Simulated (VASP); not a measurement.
CsCaF3 (space group Pm-3m): computed properties

Method: PBEsol GGA, VASP's PBE PAW potentials (set 64) (plane waves; VASP).

```
Item                                                                             Value
---------------------------------------------  ---------------------------------------
space group                                                                Pm-3m (221)
cell                                           a = b = c = 4.501 Å, α = β = γ = 90.00°
volume per atom                                                          18.23 Å³/atom
band gap (over mesh and band path)                                             7.04 eV
smallest direct gap (over mesh and band path)                                  7.06 eV
band-edge character                                                   indirect, R to Γ
density                                                                     4.19 g/cm³
mean ε∞ (DFPT)                                                                    2.40
mean ε∞ (independent particles)                                                   2.51
```

```
CaCsF3
1.0
    4.50060     0.00000     0.00000
    0.00000     4.50060     0.00000
    0.00000     0.00000     4.50060
Cs Ca F
1 1 3
Cartesian
  0.00000   0.00000   0.00000
  2.25030   2.25030   2.25030
  0.00000   2.25030   2.25030
  2.25030   0.00000   2.25030
  2.25030   2.25030   0.00000
```

Unless said otherwise, spin-orbit coupling is left out, though it shifts the bands of the heavy elements here.

The structure comes from a computed database's CsCaF3 entry (Pm-3m); how it stands against other phases isn't given here. It was relaxed first. Symmetry was kept, so distortions that lower it aren't found.
